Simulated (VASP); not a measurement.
Consider the following.

```yaml
crystal:
  lattice:
    - [0.00000, 3.18581, 3.18581]
    - [3.18581, 0.00000, 3.18581]
    - [3.18581, 3.18581, 0.00000]
  atoms:
    - { symbol: Sn, position: [0.01075, 0.97435, 0.02685] }
    - { symbol: Te, position: [0.48925, 0.52565, 0.47315] }
```

These are PBE GGA, VASP's PBE PAW potentials (set 64) (plane waves; VASP) values and carry that method's errors. Run with 300 eV cut-off, 9×9×9 Γ-centred mesh, first-order Methfessel-Paxton smearing of 0.27 eV, potentials Sn_d Te.

At this cut-off the stress carries a Pulay error, which pulls relaxed volumes low.

Task: What does the run give for the energy per atom (σ→0), pressure, largest force?

Result: 
```yaml
energy per atom (σ→0): -3.773 eV/atom
pressure: 1.34 GPa
largest_force: 0.257 eV/Å
```

Only differences to runs with the same potentials and settings are physical.

The structure comes from a computed database's SnTe entry; how it stands against other phases isn't given here. The cell was not relaxed at this level, atoms are displaced from their ideal sites.
